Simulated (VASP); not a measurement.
# TbS (Fm-3m) in VASP: notebook

The runs below take TbS through single point, with LDA+U.

Program: VASP 6.6.1. These are calculated values, not measurements. Logs are shortened: lines on timing, memory, paths and dates and some standing lists are left out, and cuts for length are marked.

### 1 The cell of the first run

The structure is cubic, space group Fm-3m (No. 225). Conventional cell: a = 5.516 Å, b = 5.516 Å, c = 5.516 Å, α = 90.00°, β = 90.00°, γ = 90.00°. Within 3.6 Å of Tb (site symmetry m-3m) lie 6 S at 2.76 Å. S (site symmetry m-3m) has 6 Tb at 2.76 Å within 3.6 Å.

### 2 Single point, LDA+U, collinear spin, ferromagnetic start

File INCAR:

```
PREC = Accurate
ENCUT = 600
EDIFF = 1E-6
ISMEAR = 0
SIGMA = 0.05
LREAL = False
LASPH = True
NELM = 200
ALGO = Normal
ISIF = 2
LWAVE = False
LCHARG = False
ISPIN = 2
MAGMOM = 2.85 -0.02
LORBIT = 11
LMAXMIX = 6
LDAU = True
LDAUTYPE = 1
LDAUL = 3 -1
LDAUU = 2 0
LDAUJ = 0.5 0
LDAUPRINT = 1
GGA = CA
NBANDS = 24
GGA_COMPAT = False
```

File KPOINTS:

```
regular mesh
0
Gamma
  6 6 6
```

File POSCAR:

```
TbS
1.0
    0.0000000000      2.7579998500      2.7579998500
    2.7579998500      0.0000000000      2.7579998500
    2.7579998500      2.7579998500      0.0000000000
Tb S
1 1
Direct
    0.5000000000      0.5000000000      0.5000000000
    0.0000000000      0.0000000000      0.0000000000
```

Potentials or basis: VASP PAW PBE potentials, release 64 (Tb, S).

On the command line:

```
$ cat potpaw_PBE.64/Tb/POTCAR potpaw_PBE.64/S/POTCAR > POTCAR
$ mpirun -np 1 vasp_std > vasp.out
```

OUTCAR:

```text
PREC = Accurate
   ENCUT = 600
   EDIFF = 1E-6
   ISMEAR = 0
   LREAL = False
   LASPH = True
   NELM = 200
   ISIF = 2
   ISPIN = 2
   LORBIT = 11
   GGA = CA

 ion  position               nearest neighbor table
   1  0.500  0.500  0.500-   2 2.76   2 2.76   2 2.76   2 2.76   2 2.76   2 2.76
   2  0.000  0.000  0.000-   1 2.76   1 2.76   1 2.76   1 2.76   1 2.76   1 2.76

  LATTYP: Found a face centered cubic cell.
 ALAT       =     5.5159997000

  Lattice vectors:

 A1 = (   0.0000000000,   2.7579998500,   2.7579998500)
 A2 = (   2.7579998500,   0.0000000000,   2.7579998500)
 A3 = (   2.7579998500,   2.7579998500,   0.0000000000)

Analysis of symmetry for initial positions (statically):
=====================================================================
 Subroutine PRICEL returns:
 Original cell was already a primitive cell.

 Routine SETGRP: Setting up the symmetry group for a
 face centered cubic supercell.

 Subroutine GETGRP returns: Found 48 space group operations
 (whereof 48 operations were pure point group operations)
 out of a pool of 48 trial point group operations.

The static configuration has the point symmetry O_h .

Analysis of symmetry for dynamics (positions and initial velocities):
=====================================================================
 Subroutine PRICEL returns:
 Original cell was already a primitive cell.

 Routine SETGRP: Setting up the symmetry group for a
 face centered cubic supercell.

 Subroutine GETGRP returns: Found 48 space group operations
 (whereof 48 operations were pure point group operations)
 out of a pool of 48 trial point group operations.

The dynamic configuration has the point symmetry O_h .

Analysis of structural, dynamic, and magnetic symmetry:
=====================================================================
 Subroutine PRICEL returns:
 Original cell was already a primitive cell.

 Routine SETGRP: Setting up the symmetry group for a
 face centered cubic supercell.

 Subroutine GETGRP returns: Found 48 space group operations
 (whereof 48 operations were pure point group operations)
 out of a pool of 48 trial point group operations.

The overall configuration has the point symmetry O_h .

 Subroutine INISYM returns: Found 48 space group operations
 (whereof 48 operations are pure point group operations),
 and found     1 'primitive' translations

----------------------------------------------------------------------------------------

                                     Primitive cell

  volume of cell :      41.9578

  direct lattice vectors                    reciprocal lattice vectors
     0.000000000  2.757999850  2.757999850    -0.181290800  0.181290800  0.181290800
     2.757999850  0.000000000  2.757999850     0.181290800 -0.181290800  0.181290800
     2.757999850  2.757999850  0.000000000     0.181290800  0.181290800 -0.181290800

  length of vectors
     3.900400793  3.900400793  3.900400793     0.314004877  0.314004877  0.314004877

[... 117 lines left out ...]
spin component  1

  0.9876 -0.0000  0.0003  0.0000  0.0000 -0.0000  0.0000
 -0.0000  0.9848 -0.0000 -0.0000 -0.0000 -0.0000 -0.0000
  0.0003 -0.0000  0.9875 -0.0000  0.0000 -0.0000  0.0000
  0.0000 -0.0000 -0.0000  0.9879 -0.0000 -0.0000  0.0000
  0.0000 -0.0000  0.0000 -0.0000  0.9875 -0.0000 -0.0003
 -0.0000 -0.0000 -0.0000 -0.0000 -0.0000  0.9872 -0.0000
  0.0000 -0.0000  0.0000  0.0000 -0.0003 -0.0000  0.9876

spin component  2

  0.0625  0.0000  0.0427 -0.0000 -0.0000  0.0000  0.0000
  0.0000  0.9628 -0.0000  0.0000  0.0000 -0.0000  0.0000
  0.0427 -0.0000  0.0404 -0.0000  0.0000 -0.0000  0.0000
 -0.0000  0.0000 -0.0000  0.0955  0.0000 -0.0000 -0.0000
 -0.0000  0.0000  0.0000  0.0000  0.0404  0.0000 -0.0427
  0.0000 -0.0000 -0.0000 -0.0000  0.0000  0.0073  0.0000
  0.0000  0.0000  0.0000 -0.0000 -0.0427  0.0000  0.0625

 occupancies and eigenvectors

  o =  0.0073  v =  0.0000  0.0000  0.0000  0.0000  0.0000  0.0000  0.0000  0.0000 -0.0000 -0.0000 -0.0000 -0.0000 -1.0000 -0.0000      0.0000  0.0000  0.0000  0.0000  0.0000  0.0000  0.0000  0.0000  0.0000  0.0000  0.0000  0.0000  0.0000  0.0000
  o =  0.0073  v =  0.0000  0.0000  0.0000  0.0000  0.0000  0.0000  0.0000 -0.0000  0.0000  0.0000  0.0000 -0.7906  0.0000 -0.6124      0.0000  0.0000  0.0000  0.0000  0.0000  0.0000  0.0000  0.0000  0.0000  0.0000  0.0000  0.0000  0.0000  0.0000
  o =  0.0073  v =  0.0000  0.0000  0.0000  0.0000  0.0000  0.0000  0.0000 -0.6124 -0.0000  0.7906 -0.0000 -0.0000 -0.0000  0.0000      0.0000  0.0000  0.0000  0.0000  0.0000  0.0000  0.0000  0.0000  0.0000  0.0000  0.0000  0.0000  0.0000  0.0000
  o =  0.0955  v =  0.0000  0.0000  0.0000  0.0000  0.0000  0.0000  0.0000  0.0012 -0.0000  0.0009  0.0001  0.6124  0.0000 -0.7906      0.0000  0.0000  0.0000  0.0000  0.0000  0.0000  0.0000  0.0000  0.0000  0.0000  0.0000  0.0000  0.0000  0.0000
  o =  0.0955  v =  0.0000  0.0000  0.0000  0.0000  0.0000  0.0000  0.0000  0.7906 -0.0000  0.6124  0.0002 -0.0009  0.0000  0.0012      0.0000  0.0000  0.0000  0.0000  0.0000  0.0000  0.0000  0.0000  0.0000  0.0000  0.0000  0.0000  0.0000  0.0000
  o =  0.0955  v =  0.0000  0.0000  0.0000  0.0000  0.0000  0.0000  0.0000  0.0001  0.0000  0.0001 -1.0000  0.0001  0.0000 -0.0001      0.0000  0.0000  0.0000  0.0000  0.0000  0.0000  0.0000  0.0000  0.0000  0.0000  0.0000  0.0000  0.0000  0.0000
  o =  0.9628  v =  0.0000  0.0000  0.0000  0.0000  0.0000  0.0000  0.0000 -0.0000 -1.0000 -0.0000  0.0000 -0.0000  0.0000 -0.0000      0.0000  0.0000  0.0000  0.0000  0.0000  0.0000  0.0000  0.0000  0.0000  0.0000  0.0000  0.0000  0.0000  0.0000
  o =  0.9848  v =  0.0000  1.0000 -0.0000  0.0000  0.0000  0.0000  0.0000  0.0000  0.0000  0.0000  0.0000  0.0000  0.0000  0.0000      0.0000  0.0000  0.0000  0.0000  0.0000  0.0000  0.0000  0.0000  0.0000  0.0000  0.0000  0.0000  0.0000  0.0000
  o =  0.9872  v =  0.6124 -0.0000 -0.7906 -0.0000 -0.0000 -0.0000 -0.0000  0.0000  0.0000  0.0000  0.0000  0.0000  0.0000  0.0000      0.0000  0.0000  0.0000  0.0000  0.0000  0.0000  0.0000  0.0000  0.0000  0.0000  0.0000  0.0000  0.0000  0.0000
  o =  0.9872  v = -0.0000  0.0000  0.0000  0.0000 -0.7906  0.0032 -0.6124  0.0000  0.0000  0.0000  0.0000  0.0000  0.0000  0.0000      0.0000  0.0000  0.0000  0.0000  0.0000  0.0000  0.0000  0.0000  0.0000  0.0000  0.0000  0.0000  0.0000  0.0000
  o =  0.9872  v = -0.0000  0.0000  0.0000 -0.0000 -0.0025 -1.0000 -0.0020  0.0000  0.0000  0.0000  0.0000  0.0000  0.0000  0.0000      0.0000  0.0000  0.0000  0.0000  0.0000  0.0000  0.0000  0.0000  0.0000  0.0000  0.0000  0.0000  0.0000  0.0000
  o =  0.9879  v =  0.0000 -0.0000  0.0000  1.0000  0.0002 -0.0000 -0.0003  0.0000  0.0000  0.0000  0.0000  0.0000  0.0000  0.0000      0.0000  0.0000  0.0000  0.0000  0.0000  0.0000  0.0000  0.0000  0.0000  0.0000  0.0000  0.0000  0.0000  0.0000
  o =  0.9879  v = -0.7906 -0.0000 -0.6124  0.0000  0.0000  0.0000 -0.0000  0.0000  0.0000  0.0000  0.0000  0.0000  0.0000  0.0000      0.0000  0.0000  0.0000  0.0000  0.0000  0.0000  0.0000  0.0000  0.0000  0.0000  0.0000  0.0000  0.0000  0.0000
  o =  0.9879  v = -0.0000 -0.0000 -0.0000  0.0003 -0.6124 -0.0000  0.7906  0.0000  0.0000  0.0000  0.0000  0.0000  0.0000  0.0000      0.0000  0.0000  0.0000  0.0000  0.0000  0.0000  0.0000  0.0000  0.0000  0.0000  0.0000  0.0000  0.0000  0.0000

 number of electron      24.9999996 magnetization       5.6943809

 Free energy of the ion-electron system (eV)
  ---------------------------------------------------
  ext. energy  EPLUGINS =         0.00000000
  ---------------------------------------------------
  free energy    TOTEN  =       -18.49289279 eV

  energy without entropy =      -18.48692991  energy(sigma->0) =      -18.48991135

 E-fermi :   5.8957     XC(G=0): -11.1876

 val. band max:        5.8899439796   @ k =   0.5000   0.1667   0.0000
 cond. band min:       5.9092701113   @ k =  -0.1667   0.1667   0.0000
 fundamental gap:      0.0193261316
 Fermi energy:         5.8956703786

 spin component 1

 k-point     1 :       0.0000    0.0000    0.0000
  band No.  band energies     occupation
      1     -40.1315      1.00000
      2     -16.8771      1.00000
      3     -16.8771      1.00000
      4     -16.8771      1.00000
      5      -8.8395      1.00000
      6       0.5211      1.00000
[... 421 lines left out ...]
     23      16.2844      0.00000
     24      16.7876      0.00000
 Fermi energy:         5.8956703786

 spin component 2

 k-point     1 :       0.0000    0.0000    0.0000
  band No.  band energies     occupation
      1     -37.8246      1.00000
      2     -15.1953      1.00000
      3     -15.1953      1.00000
      4     -15.1953      1.00000
      5      -8.8000      1.00000
      6       2.5793      1.00000
[... 421 lines left out ...]
     23      16.8017      0.00000
     24      17.2207      0.00000

------------------------ aborting loop because EDIFF is reached ----------------------------------------

  FORCE on cell =-STRESS in cart. coord.  units (eV):
  Direction    XX          YY          ZZ          XY          YZ          ZX
  --------------------------------------------------------------------------------------
  -------------------------------------------------------------------------------------
  Total       -0.6260581     -0.6260581     -0.6260581      0.0000000      0.0000000      0.0000000
  in kB      -23.9063095    -23.9063095    -23.9063095      0.0000000      0.0000000      0.0000000
  external PRESSURE =     -23.9063095 kB  Pullay stress =       0.0000000 kB

 VOLUME and BASIS-vectors are now :
 -----------------------------------------------------------------------------
  energy-cutoff  :      600.00
  volume of cell :       41.96
      direct lattice vectors                 reciprocal lattice vectors
     0.000000000  2.757999850  2.757999850    -0.181290800  0.181290800  0.181290800
     2.757999850  0.000000000  2.757999850     0.181290800 -0.181290800  0.181290800
     2.757999850  2.757999850  0.000000000     0.181290800  0.181290800 -0.181290800

 POSITION                                       TOTAL-FORCE (eV/Angst)
 -----------------------------------------------------------------------------------
      2.75800      2.75800      2.75800        -0.000000      0.000000     -0.000000
      0.00000      0.00000      0.00000         0.000000     -0.000000      0.000000
 -----------------------------------------------------------------------------------
    total drift:                               -0.000000     -0.000000      0.000000

  FREE ENERGIE OF THE ION-ELECTRON SYSTEM (eV)
  ---------------------------------------------------
  free  energy   TOTEN  =       -18.4928927943 eV

  energy  without entropy=      -18.4869299052  energy(sigma->0) =      -18.48991135

 total charge

# of ion       s       p       d       f       tot
--------------------------------------------------
    1        2.021   5.627   0.538   8.173  16.359
    2        1.306   2.440   0.000   0.000   3.746
--------------------------------------------------
tot          3.327   8.067   0.538   8.173  20.105

 magnetization (x)

# of ion       s       p       d       f       tot
--------------------------------------------------
    1       -0.004  -0.046   0.029   5.635   5.614
    2       -0.003  -0.015   0.000   0.000  -0.018
--------------------------------------------------
tot         -0.007  -0.061   0.029   5.635   5.596
```

Wall time 2 min (1 thread of Intel Xeon (Emerald Rapids), shared host); peak memory 0.19 GiB.

Results:

```yaml
Free_energy: -18.4929 eV
Pressure: -2.4 GPa
Net_moment: 5.69 μB per cell
Site_moments: Tb +5.61; S -0.02 μB
Valence_electrons_inside_the_program's_atomic_spheres: Tb 16.36; S 3.75
```

Eigenvalues of the final occupation matrices:
```
    site  spin  trace                         eigenvalues
site 1 f     1   6.91  0.98 0.99 0.99 0.99 0.99 0.99 0.99
site 1 f     2   1.27  0.01 0.01 0.01 0.10 0.10 0.10 0.96
```

Caveat: the magnetic or orbital state may not be the lowest; the PAW data sets were made with another functional, which shifts forces and pressure a little; spin-orbit coupling is left out, which moves the levels of the heavy elements. The state reached can hang on the start; a lower one may exist.

### 3 Single point, LDA+U, collinear spin, ferromagnetic start

File INCAR:

```
PREC = Accurate
ENCUT = 600
EDIFF = 1E-6
ISMEAR = 0
SIGMA = 0.05
LREAL = F
LASPH = T
NELM = 200
ALGO = Normal
ISIF = 2
LWAVE = F
LCHARG = F
ISPIN = 2
MAGMOM = 6 0
LORBIT = 11
LMAXMIX = 6
LDAU = T
LDAUTYPE = 1
LDAUL = 3 -1
LDAUU = 2 0
LDAUJ = 0.5 0
LDAUPRINT = 1
GGA = CA
NBANDS = 24
GGA_COMPAT = F
```

KPOINTS is that of step 2.

POSCAR is that of step 2.

Potentials or basis: VASP PAW PBE potentials, release 64 (Tb, S).

On the command line:

```
$ cat potpaw_PBE.64/Tb/POTCAR potpaw_PBE.64/S/POTCAR > POTCAR
$ mpirun -np 1 vasp_std > vasp.out
```

It took 1.7 min on 1 thread of Intel Xeon 8481C, shared host; peak memory 0.19 GiB.

It converged, with:

| Item | Value |
| --- | --- |
| Free energy | -18.4929 eV |
| Pressure | -2.4 GPa |
| Net moment | 5.69 μB per cell |
| Site moments | Tb +5.61; S -0.02 μB |
| Valence electrons inside the program's atomic spheres | Tb 16.36; S 3.75 |

Levels at points of the mesh, in eV from the Fermi level:
Spin up:
| k point | band 11 | band 12 | band 13 | band 14 | band 15 | band 16 | band 17 | band 18 | band 19 | band 20 |
| --- | --- | --- | --- | --- | --- | --- | --- | --- | --- | --- |
| (0.00, 0.00, 0.00) | -4.89 | -3.73 | -2.63 | -2.63 | -2.63 | 0.12 | 0.12 | 0.12 | 0.97 | 0.97 |
| (0.50, 0.00, 0.00) | -5.03 | -4.97 | -4.97 | -4.89 | -3.66 | 2.72 | 3.16 | 3.36 | 3.36 | 6.67 |
| (0.50, 0.50, 0.00) | -4.96 | -4.92 | -3.63 | -3.32 | -3.32 | -2.10 | 2.32 | 3.34 | 4.59 | 4.59 |
Spin down:
```
           k point  band 6  band 7  band 8  band 9  band 10  band 11  band 12  band 13  band 14  band 15
(0.00, 0.00, 0.00)   -3.32   -3.32   -3.32   -1.04     0.47     0.47     0.47     0.68     0.68     0.68
(0.50, 0.00, 0.00)   -6.74   -4.92   -4.92   -0.93     0.05     0.19     0.19     0.90     0.90     1.15
(0.50, 0.50, 0.00)   -4.71   -3.69   -3.69   -1.87    -0.84     0.15     0.33     0.33     0.97     1.19
```

Eigenvalues of the final occupation matrices:
| site | spin | trace | eigenvalues |
| --- | --- | --- | --- |
| site 1 f | 1 | 6.91 | 0.98 0.99 0.99 0.99 0.99 0.99 0.99 |
| site 1 f | 2 | 1.27 | 0.01 0.01 0.01 0.10 0.10 0.10 0.96 |

Caveat: the magnetic or orbital state may not be the lowest; the PAW data sets were made with another functional, which shifts forces and pressure a little; spin-orbit coupling is left out, which moves the levels of the heavy elements. The state reached can hang on the start; a lower one may exist.
